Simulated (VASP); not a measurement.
Data:

```xyz
3
Lattice="0.0000 2.7256 2.7256 2.7256 0.0000 2.7256 2.7256 2.7256 0.0000" Properties=species:S:1:pos:R:3 pbc="T T T"
Si     1.3628     1.3628     1.3628
Si     4.0884     4.1884     4.0884
Ni     0.0000     0.0000     0.0000
```

These are PBE GGA, VASP's PBE PAW potentials (set 64) (plane waves; VASP) values and carry that method's errors. Run with 480 eV cut-off, 10×10×10 Γ-centred mesh, first-order Methfessel-Paxton smearing of 0.10 eV, potentials Si Ni.

**Question.** Which forces act on the atoms, in eV/Å?

**Answer.** 
| atom | Fx | Fy | Fz |
|---|---|---|---|
| Si1 | 0.000 | 0.294 | 0.000 |
| Si2 | 0.000 | -0.754 | 0.000 |
| Ni3 | 0.000 | 0.460 | 0.000 |

**Question.** Give the stress tensor in GPa (positive for a compressed cell).

**Answer.** 
```
-0.26   0.00   2.60
 0.00   0.29   0.00
 2.60   0.00  -0.26
```
The pressure is its mean diagonal, -0.08 GPa.

The compound is NiSi2 in the fluorite structure. This cell was strained or had an atom moved on purpose. The run is not spin-polarised, so no magnetic state was tried.
